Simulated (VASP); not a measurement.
OSZICAR of a VASP run on Pd₁₆F:

### OSZICAR
```
       N       E                     dE             d eps       ncg     rms          rms(c)
DAV:   1    -0.827326157204E+02   -0.82733E+02   -0.38378E-03  1564   0.352E-01    0.410E-01
DAV:   2    -0.828030338763E+02   -0.70418E-01   -0.31354E-01  1696   0.230E+00    0.331E+00
DAV:   3    -0.827802800428E+02    0.22754E-01   -0.71698E-01  1776   0.279E+00    0.261E+00
DAV:   4    -0.827314369105E+02    0.48843E-01   -0.23098E-01  1696   0.166E+00    0.374E-01
DAV:   5    -0.827310656989E+02    0.37121E-03   -0.55177E-03  1496   0.359E-01    0.961E-02
DAV:   6    -0.827311398626E+02   -0.74164E-04   -0.58178E-04  1464   0.125E-01    0.715E-02
DAV:   7    -0.827311015990E+02    0.38264E-04   -0.18983E-04  1468   0.845E-02    0.236E-02
DAV:   8    -0.827311021088E+02   -0.50985E-06   -0.33185E-05  1472   0.256E-02    0.180E-02
DAV:   9    -0.827311011472E+02    0.96160E-06   -0.15443E-05  1436   0.176E-02    0.891E-03
DAV:  10    -0.827311021640E+02   -0.10168E-05   -0.13301E-06   844   0.614E-03    0.793E-03
DAV:  11    -0.827311037099E+02   -0.15459E-05   -0.96515E-07   844   0.627E-03    0.739E-03
DAV:  12    -0.827311041303E+02   -0.42041E-06   -0.59293E-07   776   0.502E-03
   1 F= -.82731104E+02 E0= -.82726539E+02  d E =-.136953E-01
```

Q: Which electronic solver shows in the log?

A: It is blocked Davidson (ALGO = Normal, or the opening steps of other solvers). The INCAR had ALGO = Normal.

Q: Can the final energy be trusted as converged?

A: The calculation finished and met its thresholds. It stopped with EDIFF = 1E-6, NELM = 100 (PBE GGA, plane waves, VASP's PBE PAW potentials (set 64)). This is a single-point run at fixed positions, so it shows electronic convergence only, not that the geometry is relaxed.

The cell is a thin slab with vacuum, built from Pd (fcc): (111) face, F adsorbed.
